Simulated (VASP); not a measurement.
Consider the following.

```
CELL_PARAMETERS angstrom
      0.00000     1.87599     1.87599
      1.87599     0.00000     1.87599
      1.87599     1.87599     0.00000
ATOMIC_POSITIONS crystal
  Rh 0.00000 0.00000 0.00000
```

Level of theory: LDA (Ceperley-Alder, Perdew-Zunger), VASP's LDA PAW potentials (set 64) (plane waves; VASP 6.6.1). Numerical set-up: 480 eV cut-off, 20×20×20 Γ-centred mesh, first-order Methfessel-Paxton smearing of 0.10 eV, potentials Rh_pv.

Each row applies one change to this cell, which was relaxed at other settings and keeps the small stress of the first row; at a fixed cut-off the stress holds a Pulay part, so it need not integrate to ΔE exactly. Stress is in GPa, positive when the cell is compressed.

| change | ΔE (meV/atom) | σxx | σyy | σzz | largest shear component, with its sign (GPa) | largest force (eV/Å) |
|---|---|---|---|---|---|---|
| none | 0.0 | 1.33 | 1.33 | 1.33 | 0.00 | 0.000 |
| biaxial strain of +0.5 % in the xy plane | 0.3 | -2.25 | -2.25 | -0.94 | 0.00 | 0.000 |
| biaxial strain of -0.5 % in the xy plane | 2.7 | 5.13 | 5.13 | 3.71 | 0.00 | 0.000 |
| biaxial strain of +1.0 % in the xy plane | 3.5 | -5.62 | -5.62 | -3.09 | 0.00 | 0.000 |
| biaxial strain of -1.0 % in the xy plane | [?] | [?] | [?] | [?] | [?] | [?] |
| biaxial strain of +1.5 % in the xy plane | 9.4 | -8.79 | -8.79 | -5.11 | 0.00 | 0.000 |
| biaxial strain of -1.5 % in the xy plane | 18.0 | 13.47 | 13.47 | 8.81 | 0.00 | 0.000 |
| biaxial strain of +2.0 % in the xy plane | 18.0 | -11.79 | -11.79 | -7.01 | 0.00 | 0.000 |
| biaxial strain of -2.0 % in the xy plane | 30.8 | 18.02 | 18.02 | 11.56 | 0.00 | 0.000 |
| biaxial strain of +2.5 % in the xy plane | [?] | [?] | [?] | [?] | [?] | [?] |
| biaxial strain of -2.5 % in the xy plane | 47.4 | 22.84 | 22.84 | 14.46 | 0.00 | 0.000 |
| biaxial strain of +3.0 % in the xy plane | 42.4 | -17.24 | -17.24 | -10.53 | 0.00 | 0.000 |
| biaxial strain of -3.0 % in the xy plane | 67.8 | 27.94 | 27.94 | 17.51 | 0.00 | 0.000 |

Q: Some entries are withheld; supply them.

A: 
- biaxial strain of +2.5 % in the xy plane, ΔE (meV/atom): 29.0
- biaxial strain of +2.5 % in the xy plane, σxx: -14.60
- biaxial strain of +2.5 % in the xy plane, σyy: -14.60
- biaxial strain of +2.5 % in the xy plane, σzz: -8.82
- biaxial strain of +2.5 % in the xy plane, largest shear component, with its sign (GPa): 0.00
- biaxial strain of +2.5 % in the xy plane, largest force (eV/Å): 0.000
- biaxial strain of -1.0 % in the xy plane, ΔE (meV/atom): 8.7
- biaxial strain of -1.0 % in the xy plane, σxx: 9.18
- biaxial strain of -1.0 % in the xy plane, σyy: 9.18
- biaxial strain of -1.0 % in the xy plane, σzz: 6.19
- biaxial strain of -1.0 % in the xy plane, largest shear component, with its sign (GPa): 0.00
- biaxial strain of -1.0 % in the xy plane, largest force (eV/Å): 0.000

Failed runs are left out, and for metals the shear rows, which the mesh's noise covers.

The compound is Rh in the fcc structure.
